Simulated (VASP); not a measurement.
# Anharmonic free energy of a molecule in internal coordinates: molecules with fluorine

PBE, thermodynamic integration from a harmonic reference in internal coordinates, VASP 6.6.1. Temperature (K): 300; Time per coupling point (ps): 150; Force field (from an earlier run): trained on the fly; k mesh: 1 × 1 × 1; ENCUT (eV): 400.

| System | SMILES | Anharmonic free energy (meV a molecule) | Standard error (meV a molecule) |
|---|---|---|---|
| CH₃F | CF | ? | ? |
| BClF₂ | FB(F)Cl | 8.6 | 0.56 |
| CH₂BrF | FCBr | 3.6 | 0.17 |
| CBr₂ClF | FC(Cl)(Br)Br | 6.1 | 0.78 |
| CBrCl₂F | FC(Cl)(Cl)Br | 15.3 | 0.63 |
| CHBrClF | FC(Cl)Br | 7.3 | 0.18 |

What does the same calculation give for CH₃F?

## Answer

Anharmonic free energy (meV a molecule): 0.7; Standard error (meV a molecule): 0.06.

Limits: ML_FF is the force field of an earlier training run on this subject; POSCAR.min is its relaxed minimum; HESSEMAT holds the Hessian at that minimum; forces come from a force field fitted to DFT on this subject alone; the box is small, so the result also holds how the molecule's energy changes with its orientation towards its periodic images, which isn't anharmonicity; noted for CH₃F, CH₂BrF, CHBrClF: the nuclei move classically.

## Input for BClF₂

INCAR.step1:
```
SYSTEM = BClF2
PREC = Normal ; ENCUT = 400
ISYM = 0 ; ISMEAR = 0
SIGMA = 0.05 ; LWAVE = .FALSE.
LCHARG = .FALSE. ; ML_LMLFF = .TRUE.
ML_MODE = run ; NWRITE = 0
IBRION = 0 ; ISIF = 2
TEBEG = 300 ; POTIM = 0.7
RANDOM_SEED = 848608 0 0 ; MDALGO = 1
ANDERSEN_PROB = 0.014 ; TILAMBDA = 0.019855
NSW = 214290 ; ML_OUTBLOCK = 10
```

INCAR.step2, as INCAR.step1 but for:
```
- RANDOM_SEED = 848608 0 0
- TILAMBDA = 0.019855
+ RANDOM_SEED = 561152 0 0
+ TILAMBDA = 0.101667
```

INCAR.step3 to INCAR.step8 change the same tags again: RANDOM_SEED = 985981 0 0, 406036 0 0, 220884 0 0, 503065 0 0, 964620 0 0, 796097 0 0; TILAMBDA = 0.237234, 0.408283, 0.591717, 0.762766, 0.898333, 0.980145.

KPOINTS:
```
k-points
0
Gamma
  1 1 1
```

ICONST:
```
R 1 3 3
R 2 3 3
R 3 4 3
A 2 3 1 3
A 2 3 4 3
A 1 3 4 3
T 2 1 4 3 3
```

POSCAR:
```
BClF2
   1.00000000000000
     8.5000000000000000    0.0000000000000000    0.0000000000000000
     0.0000000000000000    8.5000000000000000    0.0000000000000000
     0.0000000000000000    0.0000000000000000    7.5000000000000000
  F               B               Cl
     2     1     1
Direct
     0.5284421454678347    0.3779674537192810    0.4099001932365120
     0.3352274457557677    0.5647961455631267    0.4192261611204201
     0.4776628795210507    0.5167068210387510    0.4677879173933308
     0.5954792792553448    0.6332589796788428    0.6045390582497399
```

Commands (each step's output is kept before the next begins):
```
cat potpaw_PBE.64/F/POTCAR potpaw_PBE.64/B/POTCAR potpaw_PBE.64/Cl/POTCAR > POTCAR
cp ../ML_FF ML_FF
cp ../HESSEMAT HESSEMAT
cp ../POSCAR.min POSCAR
cp INCAR.step1 INCAR
mpirun -np 4 vasp_gam > vasp.out
cp ../POSCAR.min POSCAR
cp INCAR.step2 INCAR
mpirun -np 4 vasp_gam > vasp.out
cp ../POSCAR.min POSCAR
cp INCAR.step3 INCAR
mpirun -np 4 vasp_gam > vasp.out
cp ../POSCAR.min POSCAR
cp INCAR.step4 INCAR
mpirun -np 4 vasp_gam > vasp.out
cp ../POSCAR.min POSCAR
cp INCAR.step5 INCAR
mpirun -np 4 vasp_gam > vasp.out
cp ../POSCAR.min POSCAR
cp INCAR.step6 INCAR
mpirun -np 4 vasp_gam > vasp.out
cp ../POSCAR.min POSCAR
cp INCAR.step7 INCAR
mpirun -np 4 vasp_gam > vasp.out
cp ../POSCAR.min POSCAR
cp INCAR.step8 INCAR
mpirun -np 4 vasp_gam > vasp.out
```

Run times: 6 timed runs behind this (inputs of 4 to 5 atoms) took 12 to 25 min of wall time each (median 18 min), on 4 MPI ranks of various AMD EPYC and Intel Xeon processors. The hosts were shared, so the times are rough.
